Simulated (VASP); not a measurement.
# O on Cu(111): binding against coverage, part 3 of 9

Aim: adsorption energy and work function of O on Cu(111) from low coverage to a full layer.

VASP 6.6.1, plane waves and PAW; the level of theory is named at each step.

So far. Step 4 (Surface relaxation, cell 1 x 1, k-mesh 12×12×1): The run ended after 7 ionic steps, 0.004 eV below its first step, once the forces on the free atoms met EDIFFG = -0.03. Step 5 (The vacuum level, cell 1 x 1, k-mesh 12×12×1): The vacuum level lies 4.79 eV above the Fermi level at the upper face; both faces agree, as the slab has next to no dipole.

## Step 6: Relaxing the adsorbate, coverage 1/1, k-mesh 12×12×1

This step: PBE, no spin polarisation; plane waves and PAW (Cu, O) (VASP 6.6.1).

System of this step: Cu4O (Cu(111)). The cell holds 5 atoms: 4 Cu and 1 O. Its edges and angles: a = 2.571 Å, b = 2.571 Å, c = 21.298 Å, α = 90.0°, β = 90.0°, γ = 60.0°. It derives from Cu. 1 O over fcc sites of a 1 x 1 cell of Cu(111). Vacuum lies along c.

The adsorbate starts over a high-symmetry site, and it relaxes with the upper layers within that symmetry.

INCAR reads:

```
SYSTEM = Cu4O
PREC = Normal
ENCUT = 440
EDIFF = 1E-05
NELM = 120
ISMEAR = 1
SIGMA = 0.15
LREAL = .FALSE.
ALGO = Fast
GGA = PE
NBANDS = 31
LASPH = .TRUE.
LORBIT = 11
LWAVE = .FALSE.
LCHARG = .FALSE.
KPAR = 8
IBRION = 2
NSW = 45
ISIF = 2
EDIFFG = -0.03
POTIM = 0.4
MAXMIX = 40
IDIPOL = 3
LDIPOL = .TRUE.
DIPOL = 0.5 0.5 0.539
```

POSCAR reads:

```
Cu4O
1.0
    2.5710194888      0.0000000000      0.0000000000
    1.2855097444      2.2265681909      0.0000000000
    0.0000000000      0.0000000000     21.2976858663
Cu O
4 1
Selective dynamics
Direct
    0.0000000000      0.0000000000      0.3521509400  F F F
    0.3333333300      0.3333333300      0.4507169800  F F F
    0.6666666700      0.6666666700      0.5482339100  T T T
    0.0000000000      0.0000000000      0.6455325800  T T T
    0.3333333300      0.3333333300      0.6995290600  T T T
```

KPOINTS reads:

```
Automatic mesh
0
Gamma
12 12 1
0 0 0
```

Potentials, in the order of the species: Cu and O (PBE family, release 64).

Started as:

```bash
$ mpirun -np 8 vasp_std
```

What it wrote:

```text
[banner, memory and clock lines left out]
running    8 mpi-ranks, on    1 nodes
 distrk:  each k-point on    1 cores,    8 groups
 distr:  one band on    1 cores,    1 groups

 POSCAR found type information on POSCAR CuO
 POSCAR found :  2 types and       5 ions
 [... a notice as in an earlier step ...]

 LDA part: xc-table for (Slater+PW92), standard interpolation
 POSCAR, INCAR and KPOINTS ok, starting setup
 FFT: planning ... GRIDC
 FFT: planning ... GRID_SOFT
 FFT: planning ... GRID
 WAVECAR not read
 entering main loop
       N       E                     dE             d eps       ncg     rms          rms(c)
DAV:   1     0.449392518811E+03    0.44939E+03   -0.20793E+04  1178   0.191E+03
DAV:   2     0.425820237255E+02   -0.40681E+03   -0.39043E+03  1185   0.398E+02
DAV:   3    -0.208701274618E+02   -0.63452E+02   -0.59315E+02  1893   0.188E+02
DAV:   4    -0.259461146601E+02   -0.50760E+01   -0.49314E+01  1524   0.573E+01
DAV:   5    -0.260553165159E+02   -0.10920E+00   -0.10902E+00  1506   0.887E+00    0.204E+01
RMM:   6    -0.418802170072E+02   -0.15825E+02   -0.60701E+01  1235   0.111E+02    0.302E+01
RMM:   7    -0.409885314784E+02    0.89169E+00   -0.17304E+01  1232   0.515E+01    0.311E+01
RMM:   8    -0.263344699168E+02    0.14654E+02   -0.65451E+00  1225   0.303E+01    0.153E+01
RMM:   9    -0.204682405165E+02    0.58662E+01   -0.43376E+00  1202   0.290E+01    0.865E+00
RMM:  10    -0.192929272815E+02    0.11753E+01   -0.11589E+00  1227   0.152E+01    0.480E+00
RMM:  11    -0.189832447986E+02    0.30968E+00   -0.44735E-01  1276   0.604E+00    0.508E+00
RMM:  12    -0.189169698098E+02    0.66275E-01   -0.84889E-02  1251   0.256E+00    0.449E+00
RMM:  13    -0.189008418546E+02    0.16128E-01   -0.25986E-02  1400   0.971E-01    0.437E+00
RMM:  14    -0.190025254634E+02   -0.10168E+00   -0.17238E-01  1494   0.423E+00    0.424E+00
RMM:  15    -0.187654472297E+02    0.23708E+00   -0.22393E-01  1638   0.514E+00    0.326E+00
RMM:  16    -0.187258670042E+02    0.39580E-01   -0.99504E-03  1212   0.112E+00    0.281E+00
RMM:  17    -0.186655570913E+02    0.60310E-01   -0.83667E-02  1624   0.242E+00    0.136E+00
RMM:  18    -0.186519032901E+02    0.13654E-01   -0.28455E-03  1203   0.469E-01    0.349E-01
RMM:  19    -0.186554416791E+02   -0.35384E-02   -0.54078E-03  1304   0.500E-01    0.812E-01
RMM:  20    -0.186497624692E+02    0.56792E-02   -0.14994E-03  1243   0.377E-01    0.294E-01
RMM:  21    -0.186489796926E+02    0.78278E-03   -0.17009E-03  1302   0.319E-01    0.136E-01
RMM:  22    -0.186489265287E+02    0.53164E-04   -0.37385E-04  1217   0.167E-01    0.653E-02
RMM:  23    -0.186490673679E+02   -0.14084E-03   -0.27031E-04  1178   0.134E-01    0.736E-02
RMM:  24    -0.186497302629E+02   -0.66290E-03   -0.27567E-04  1182   0.224E-01    0.265E-01
RMM:  25    -0.186493793802E+02    0.35088E-03   -0.50946E-05   979   0.811E-02    0.172E-01
RMM:  26    -0.186492129474E+02    0.16643E-03   -0.87609E-05  1104   0.834E-02    0.209E-02
RMM:  27    -0.186492648805E+02   -0.51933E-04   -0.22117E-05   717   0.401E-02    0.105E-02
RMM:  28    -0.186493306823E+02   -0.65802E-04   -0.80989E-06   691   0.312E-02    0.105E-02
RMM:  29    -0.186493616963E+02   -0.31014E-04   -0.75501E-06   680   0.331E-02    0.166E-02
RMM:  30    -0.186493674562E+02   -0.57599E-05   -0.33896E-06   673   0.257E-02
   1 F= -.18649367E+02 E0= -.18642339E+02  d E =-.186494E+02
 curvature:   0.00 expect dE= 0.000E+00 dE for cont linesearch  0.000E+00
 trial: gam= 0.00000 g(F)=  0.633E-02 g(S)=  0.000E+00 ort = 0.000E+00 (trialstep = 0.100E+01)
 search vector abs. value=  0.633E-02
 bond charge predicted
       N       E                     dE             d eps       ncg     rms          rms(c)
DAV:   1    -0.186504535809E+02   -0.10919E-02   -0.13359E+00  1297   0.732E+00    0.318E-01
RMM:   2    -0.186621562054E+02   -0.11703E-01   -0.49376E-02  1297   0.202E+00    0.928E-01
RMM:   3    -0.186587415429E+02    0.34147E-02   -0.10320E-02  1341   0.978E-01    0.766E-01
RMM:   4    -0.186564633663E+02    0.22782E-02   -0.24545E-03  1235   0.616E-01    0.619E-01
RMM:   5    -0.186540485802E+02    0.24148E-02   -0.12043E-03  1291   0.326E-01    0.994E-02
RMM:   6    -0.186541132978E+02   -0.64718E-04   -0.36915E-04  1312   0.155E-01    0.476E-02
RMM:   7    -0.186540908111E+02    0.22487E-04   -0.92712E-05  1096   0.972E-02    0.430E-02
RMM:   8    -0.186540891228E+02    0.16884E-05   -0.56729E-05  1001   0.905E-02
   2 F= -.18654089E+02 E0= -.18647204E+02  d E =-.472167E-02
[... from here on, the cycles between the ionic steps are left out ...]
   3 F= -.18655520E+02 E0= -.18648746E+02  d E =-.615302E-02
   4 F= -.18655716E+02 E0= -.18648991E+02  d E =-.634838E-02
   5 F= -.18657141E+02 E0= -.18650399E+02  d E =-.142509E-02
   6 F= -.18657500E+02 E0= -.18650748E+02  d E =-.178397E-02
   7 F= -.18657679E+02 E0= -.18650923E+02  d E =-.196299E-02
   8 F= -.18657678E+02 E0= -.18650927E+02  d E =-.196255E-02
   9 F= -.18657694E+02 E0= -.18650941E+02  d E =-.197810E-02
  10 F= -.18657692E+02 E0= -.18650941E+02  d E =-.197593E-02
  11 F= -.18657694E+02 E0= -.18650942E+02  d E =-.197792E-02
  12 F= -.18658232E+02 E0= -.18651520E+02  d E =-.537826E-03
  13 F= -.18659468E+02 E0= -.18652874E+02  d E =-.177461E-02
  14 F= -.18660257E+02 E0= -.18653919E+02  d E =-.256280E-02
  15 F= -.18660634E+02 E0= -.18654297E+02  d E =-.377333E-03
  16 F= -.18661392E+02 E0= -.18655067E+02  d E =-.113503E-02
  17 F= -.18661043E+02 E0= -.18654754E+02  d E =-.786276E-03
  18 F= -.18661554E+02 E0= -.18655240E+02  d E =-.129728E-02
  19 F= -.18661456E+02 E0= -.18655154E+02  d E =-.119963E-02
  20 F= -.18661554E+02 E0= -.18655245E+02  d E =-.129772E-02
  21 F= -.18661546E+02 E0= -.18655238E+02  d E =-.128966E-02
 curvature:  -5.21 expect dE=-0.999E-03 dE for cont linesearch -0.245E-04
 ZBRENT: accuracy reached
 trial: gam= 0.18291 g(F)=  0.192E-03 g(S)=  0.000E+00 ort =-0.176E-03 (trialstep = 0.799E+00)
 search vector abs. value=  0.347E-03
 bond charge predicted
       N       E                     dE             d eps       ncg     rms          rms(c)
DAV:   1    -0.186615664343E+02   -0.23373E-04   -0.48133E-02  1185   0.134E+00    0.291E-02
RMM:   2    -0.186616307445E+02   -0.64310E-04   -0.66726E-04  1241   0.312E-01    0.324E-02
RMM:   3    -0.186616573641E+02   -0.26620E-04   -0.23546E-04  1199   0.135E-01    0.301E-02
RMM:   4    -0.186616564340E+02    0.93012E-06   -0.33311E-05   804   0.692E-02
  22 F= -.18661656E+02 E0= -.18655368E+02  d E =-.110219E-03
 trial-energy change:   -0.000110  1 .order   -0.000093   -0.000127   -0.000059
 step:   1.4822(harm=  1.4822)  dis= 0.00491  next Energy=   -18.661664 (dE=-0.118E-03)
 reached required accuracy - stopping structural energy minimisation
```

It took 78 s on 8 MPI ranks of AMD EPYC 7R43, shared host; peak memory 1.6 GiB; 10 min of CPU time.

Parts of OUTCAR (step 6):

```text
   k-points           NKPTS =     19   k-points in BZ     NKDIM =     19   number of bands    NBANDS=     31

   NELECT =      50.0000    total number of electrons

 dipolmoment           0.000000      0.000000      0.108362 electrons x Angstroem

 E-fermi :  -0.5720

 k-point     1 :       0.0000    0.0000    0.0000
  band No.  band energies     occupation
    ...
     22      -2.4593      2.00000
     23      -2.1554      2.00000
     24      -2.1443      2.00000
     25      -2.1443      2.00000
     26      -1.0717      2.00003
     27       0.0178     -0.00000
     28       0.0179     -0.00000
     29       3.7530      0.00000
     30       4.7639      0.00000
     31       6.2887      0.00000

  Total        2.6384466      2.6384466     -0.6480766      0.0000000      0.0000000     -0.0000000
  in kB       34.6724961     34.6724961     -8.5165386      0.0000000      0.0000000     -0.0000000
  external PRESSURE =      20.2761512 kB  Pullay stress =       0.0000000 kB

 POSITION                                       TOTAL-FORCE (eV/Angst)
 -----------------------------------------------------------------------------------
      0.00000      0.00000      7.50000         0.000000     -0.000000      0.047638
      1.28551      0.74219      9.59923        -0.000000      0.000000     -0.045649
      2.57102      1.48438     11.68334         0.000000     -0.000000      0.027682
      0.00000      0.00000     13.82860        -0.000000      0.000000     -0.027721
      1.28551      0.74219     15.00680         0.000000     -0.000000     -0.001950
 -----------------------------------------------------------------------------------
    total drift:                                0.000027      0.000015     -0.046232

  FREE ENERGIE OF THE ION-ELECTRON SYSTEM (eV)
  ---------------------------------------------------
  free  energy   TOTEN  =       -18.6616564340 eV

  energy  without entropy=      -18.6427921795  energy(sigma->0) =      -18.65536835

 vacuum level on the upper side and lower side of the slab         7.657         4.217

[... 7 parts as in an earlier step ...]

[... 10 further parts left out ...]
```

Step by step:

| step | energy less that of the first step (eV) | largest force (eV/Å) |
| --- | --- | --- |
| 1 | 0.0000 | 0.3335 |
| 2 | -0.0047 | 0.1537 |
| 3 | -0.0062 | 0.1538 |
| 4 | -0.0063 | 0.1879 |
| 5 | -0.0078 | 0.0822 |
| 6 | -0.0081 | 0.0506 |
| 7 | -0.0083 | 0.0903 |
| 8 | -0.0083 | 0.0711 |
| 9 | -0.0083 | 0.0827 |
| 10 | -0.0083 | 0.0747 |
| 11 | -0.0083 | 0.0726 |
| 12 | -0.0089 | 0.0739 |
| 13 | -0.0101 | 0.0766 |
| 14 | -0.0109 | 0.1145 |
| 15 | -0.0113 | 0.0891 |
| 16 | -0.0120 | 0.0628 |
| 17 | -0.0117 | 0.1174 |
| 18 | -0.0122 | 0.0620 |
| 19 | -0.0121 | 0.0708 |
| 20 | -0.0122 | 0.0592 |
| 21 | -0.0122 | 0.0548 |
| 22 | -0.0123 | 0.0277 |

The atoms that moved most (Å):

| atom | dx | dy | dz | length |
| --- | --- | --- | --- | --- |
| O5 | 0.000 | 0.000 | 0.108 | 0.108 |
| Cu4 | 0.000 | 0.000 | 0.080 | 0.080 |
| Cu3 | 0.000 | 0.000 | 0.007 | 0.007 |

The relaxed structure:

```xyz
5
Lattice="2.5710 0.0000 0.0000 1.2855 2.2266 0.0000 0.0000 0.0000 21.2977" Properties=species:S:1:pos:R:3
Cu    0.0000    0.0000    7.5000
Cu    1.2855    0.7422    9.5992
Cu    2.5710    1.4844   11.6833
Cu    0.0000    0.0000   13.8286
O     1.2855    0.7422   15.0068
```

Numbers from this step:

```yaml
electronic_cycles: 137
electrons: 50
free_energy_toten: -18.66 eV
energy_at_zero_smearing: -18.66 eV
fermi_energy: -0.572 eV
dipole_moment: 0, 0, 0.1084 e·Å
```

The run ended after 22 ionic steps, 0.012 eV below its first step, once the forces on the free atoms met EDIFFG = -0.03.

VASP counts the dipole in electrons times Å, so a positive number points the physical dipole along −c.

## Step 7: The vacuum level with the adsorbate, coverage 1/1, k-mesh 12×12×1

A static run like the clean slab's shows how the vacuum level shifts, by charge transfer, by any dipole of the adsorbate and by the slab's own rearrangement.

INCAR reads:

```
SYSTEM = Cu4O
PREC = Normal
ENCUT = 440
EDIFF = 1E-06
NELM = 120
ISMEAR = 1
SIGMA = 0.15
LREAL = .FALSE.
ALGO = Fast
GGA = PE
NBANDS = 31
LASPH = .TRUE.
LORBIT = 11
LWAVE = .FALSE.
LCHARG = .FALSE.
KPAR = 8
IDIPOL = 3
LDIPOL = .TRUE.
DIPOL = 0.5 0.5 0.541
LVHAR = .TRUE.
LVACPOTAV = .TRUE.
```

POSCAR reads:

```
Cu4O
1.0
    2.5710194888      0.0000000000      0.0000000000
    1.2855097444      2.2265681909      0.0000000000
    0.0000000000      0.0000000000     21.2976858663
Cu O
4 1
Selective dynamics
Direct
    0.0000000000      0.0000000000      0.3521509400  F F F
    0.3333333300      0.3333333300      0.4507169800  F F F
    0.6666666700      0.6666666700      0.5485731682  T T T
    0.0000000000      0.0000000000      0.6493007719  T T T
    0.3333333300      0.3333333300      0.7046209545  T T T
```

KPOINTS is that of step 6.

Started as:

```bash
$ mpirun -np 8 vasp_std
```

What it wrote:

```text
[... set-up lines as in an earlier step ...]
 entering main loop
       N       E                     dE             d eps       ncg     rms          rms(c)
DAV:   1     0.448039882430E+03    0.44804E+03   -0.20766E+04  1178   0.191E+03
DAV:   2     0.419709488734E+02   -0.40607E+03   -0.38980E+03  1185   0.398E+02
DAV:   3    -0.209775550016E+02   -0.62949E+02   -0.58511E+02  1898   0.187E+02
DAV:   4    -0.259753561059E+02   -0.49978E+01   -0.48344E+01  1515   0.564E+01
DAV:   5    -0.260867356908E+02   -0.11138E+00   -0.11122E+00  1522   0.918E+00    0.204E+01
RMM:   6    -0.435180887513E+02   -0.17431E+02   -0.61741E+01  1428   0.112E+02    0.310E+01
RMM:   7    -0.417146180691E+02    0.18035E+01   -0.20251E+01  1430   0.529E+01    0.313E+01
RMM:   8    -0.265936004951E+02    0.15121E+02   -0.75088E+00  1330   0.305E+01    0.152E+01
RMM:   9    -0.205169959835E+02    0.60766E+01   -0.45893E+00  1338   0.292E+01    0.856E+00
RMM:  10    -0.192768878078E+02    0.12401E+01   -0.12046E+00  1351   0.156E+01    0.463E+00
RMM:  11    -0.189760461762E+02    0.30084E+00   -0.41713E-01  1430   0.599E+00    0.484E+00
RMM:  12    -0.189353468867E+02    0.40699E-01   -0.81865E-02  1438   0.211E+00    0.455E+00
RMM:  13    -0.189348439736E+02    0.50291E-03   -0.18917E-02  1615   0.917E-01    0.456E+00
RMM:  14    -0.189375154419E+02   -0.26715E-02   -0.36195E-03  1503   0.398E-01    0.458E+00
RMM:  15    -0.192758023840E+02   -0.33829E+00   -0.88192E-01  2345   0.120E+01    0.573E+00
RMM:  16    -0.193728367959E+02   -0.97034E-01   -0.28720E-01  2309   0.664E+00    0.607E+00
RMM:  17    -0.195881094461E+02   -0.21527E+00   -0.10779E-01  2215   0.362E+00    0.755E+00
RMM:  18    -0.194849579674E+02    0.10315E+00   -0.26984E-02  1851   0.160E+00    0.657E+00
RMM:  19    -0.193825756039E+02    0.10238E+00   -0.15204E-02  1593   0.158E+00    0.617E+00
RMM:  20    -0.192554684225E+02    0.12711E+00   -0.34960E-02  1828   0.219E+00    0.586E+00
RMM:  21    -0.191198286836E+02    0.13564E+00   -0.32320E-02  1839   0.215E+00    0.518E+00
RMM:  22    -0.188089399745E+02    0.31089E+00   -0.26983E-01  2330   0.640E+00    0.278E+00
RMM:  23    -0.187595880872E+02    0.49352E-01   -0.20755E-02  1801   0.179E+00    0.227E+00
RMM:  24    -0.187563793083E+02    0.32088E-02   -0.92996E-04  1494   0.298E-01    0.227E+00
RMM:  25    -0.186998380527E+02    0.56541E-01   -0.44126E-02  2176   0.258E+00    0.147E+00
RMM:  26    -0.186846250206E+02    0.15213E-01   -0.74281E-03  1833   0.104E+00    0.114E+00
RMM:  27    -0.186780536273E+02    0.65714E-02   -0.19842E-03  1415   0.597E-01    0.988E-01
RMM:  28    -0.186659101320E+02    0.12143E-01   -0.16455E-02  1900   0.150E+00    0.534E-01
RMM:  29    -0.186639371735E+02    0.19730E-02   -0.10640E-03  1417   0.411E-01    0.391E-01
RMM:  30    -0.186627856150E+02    0.11516E-02   -0.12628E-03  1486   0.366E-01    0.286E-01
RMM:  31    -0.186620384206E+02    0.74719E-03   -0.10377E-03  1497   0.328E-01    0.173E-01
RMM:  32    -0.186617355877E+02    0.30283E-03   -0.53299E-04  1405   0.245E-01    0.944E-02
RMM:  33    -0.186616955677E+02    0.40020E-04   -0.28563E-04  1546   0.112E-01    0.637E-02
RMM:  34    -0.186617258682E+02   -0.30301E-04   -0.31889E-05  1345   0.630E-02    0.754E-02
RMM:  35    -0.186617276219E+02   -0.17537E-05   -0.11631E-05  1088   0.228E-02    0.737E-02
RMM:  36    -0.186617279248E+02   -0.30296E-06   -0.19218E-06   821   0.177E-02
 [... a notice as in an earlier step ...]

   1 F= -.18661728E+02 E0= -.18655439E+02  d E =-.188681E-01
```

The job ended after 20 s (8 MPI ranks; peak memory 1.4 GiB).

Parts of OUTCAR (step 7):

```text
   NELECT =      50.0000    total number of electrons

 dipolmoment           0.000000      0.000000      0.108747 electrons x Angstroem

 E-fermi :  -0.5876

 k-point     1 :       0.0000    0.0000    0.0000
  band No.  band energies     occupation
    ...
     22      -2.4746      2.00000
     23      -2.1723      2.00000
     24      -2.1647      2.00000
     25      -2.1647      2.00000
     26      -1.0835      2.00003
     27       0.0008     -0.00000
     28       0.0010     -0.00000
     29       3.7707      0.00000
     30       4.8001      0.00000
     31       7.5934      0.00000

  Total        3.9303604      3.9303604      0.6172074      0.0000000      0.0000000     -0.0000000
  in kB       51.6498633     51.6498633      8.1108795      0.0000000      0.0000000     -0.0000000
  external PRESSURE =      37.1368687 kB  Pullay stress =       0.0000000 kB

 POSITION                                       TOTAL-FORCE (eV/Angst)
 -----------------------------------------------------------------------------------
      0.00000      0.00000      7.50000        -0.000000      0.000000      0.039077
      1.28551      0.74219      9.59923        -0.000000      0.000000     -0.051175
      2.57102      1.48438     11.68334        -0.000000      0.000000      0.043124
      0.00000      0.00000     13.82860        -0.000000      0.000000     -0.032171
      1.28551      0.74219     15.00680         0.000000      0.000000      0.001145
 -----------------------------------------------------------------------------------
    total drift:                                0.000027      0.000016     -0.042068

  FREE ENERGIE OF THE ION-ELECTRON SYSTEM (eV)
  ---------------------------------------------------
  free  energy   TOTEN  =       -18.6617279248 eV

  energy  without entropy=      -18.6428598109  energy(sigma->0) =      -18.65543855

 vacuum level on the upper side and lower side of the slab         7.678         4.234

[... 7 parts as in an earlier step ...]

[... 10 further parts left out ...]
```

Numbers from this step:

| Property | Result |
| --- | --- |
| electronic cycles | 36 |
| Fermi energy | -0.5876 eV |
| dipole moment | 0, 0, 0.1087 e·Å |
| vacuum levels | 7.682, 4.246 eV |
| work functions of the upper and lower face | 8.269, 4.833 eV |

Zero at the Fermi level. Table of planar average of the electrostatic potential by height:

| height (Å) | planar average of the electrostatic potential (eV) |
| --- | --- |
| 0.0 | 8.27 |
| 0.5 | 8.24 |
| 1.0 | 5.60 |
| 1.5 | 4.83 |
| 2.0 | 4.83 |
| 2.5 | 4.83 |
| 3.0 | 4.83 |
| 3.5 | 4.83 |
| 4.0 | 4.83 |
| 4.5 | 4.82 |
| 5.0 | 4.77 |
| 5.5 | 4.60 |
| 6.0 | 3.96 |
| 6.5 | 1.83 |
| 7.0 | -7.86 |
| 7.5 | -14.6 |
| 8.0 | -7.92 |
| 8.5 | 0.464 |
| 9.0 | -5.90 |
| 9.5 | -14.6 |
| 10.0 | -10.3 |
| 10.5 | -0.292 |
| 11.0 | -3.96 |
| 11.5 | -13.8 |
| 12.0 | -11.9 |
| 12.5 | -1.38 |
| 13.0 | -1.39 |
| 13.5 | -12.3 |
| 14.0 | -14.5 |
| 14.5 | -7.49 |
| 15.0 | -7.28 |
| 15.5 | 2.43 |
| 16.0 | 7.52 |
| 16.5 | 8.16 |
| 17.0 | 8.25 |
| 17.5 | 8.27 |
| 18.0 | 8.27 |
| 18.5 | 8.27 |
| 19.0 | 8.27 |
| 19.5 | 8.27 |
| 20.0 | 8.27 |
| 20.5 | 8.27 |
| 21.0 | 8.27 |

Force by atom:

| atom | x (eV/Å) | y (eV/Å) | z (eV/Å) | size |
| --- | --- | --- | --- | --- |
| Cu1 | 0.0000 | 0.0000 | 0.0391 | 0.0391 |
| Cu2 | 0.0000 | 0.0000 | -0.0512 | 0.0512 |
| Cu3 | 0.0000 | 0.0000 | 0.0431 | 0.0431 |
| Cu4 | 0.0000 | 0.0000 | -0.0322 | 0.0322 |
| O5 | 0.0000 | 0.0000 | 0.0011 | 0.0011 |

At the end the adsorbate's closest contact with the slab is O-Cu at 1.90 Å, 1.48 Å to the side of the slab's atom, and its lowest atom lies 1.18 Å above the highest atom of the slab.

The vacuum level lies 8.27 eV above the Fermi level at the upper face; the two faces differ by 3.44 eV, the step that the slab's dipole of 0.109 e·Å makes.

VASP counts the dipole in electrons times Å, so a positive number points the physical dipole along −c.

The program found no field-free point at its default tolerance, and its printed vacuum level lies off the flat part of the planar average, by 0.00 eV at the upper face; the levels here are read from the flat part.

[end of part 3 of 9]

[Lines on the potential files, build, host, timing and source positions are cut from VASP's logs without a mark.]

[Logs are printed without paths, hosts, clocks, repeated set-up lines and the standing remarks that a program may print on its own settings, such as how far it seeks lower states.]

[Hosts, paths, dates, database ids (printed as entryN), source tags and the programs' standing remarks are cut or masked in the printed files.]

[Runs that stopped without an error message from VASP are left out.]

[In band tables of VASP the shares of atoms and orbitals are scaled to a sum of 1 inside the atoms' spheres.]
